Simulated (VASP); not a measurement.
Method: RPBE GGA, VASP's PBE PAW potentials (set 64) (plane waves; VASP). For the first row: Settings: 520 eV cut-off, 7×7×7 Γ-centred mesh, Gaussian smearing of 0.050 eV, potentials Sr_sv Te.

```csv
system,energy (eV/atom)
SrTe (rock salt),-3.8698
Sr (fcc),-1.4604
Te (trig),-2.8280
```

The references are the elements' solids at the same level; no temperature or zero-point terms are added. RPBE lacks dispersion, and trigonal Te relaxed here to widely separated chains (a = 6.55 Å, 71.4 Å³/atom), far looser than the real crystal, so the Te reference is that of nearly unbound chains. Spin-orbit coupling is left out.

Question: What is the formation energy per atom of SrTe?

Answer: The references average (1×(-1.4604) + 1×(-2.8280))/2 = -2.1442 eV, so the formation energy is -3.8698 − (-2.1442) = -1.726 eV/atom.
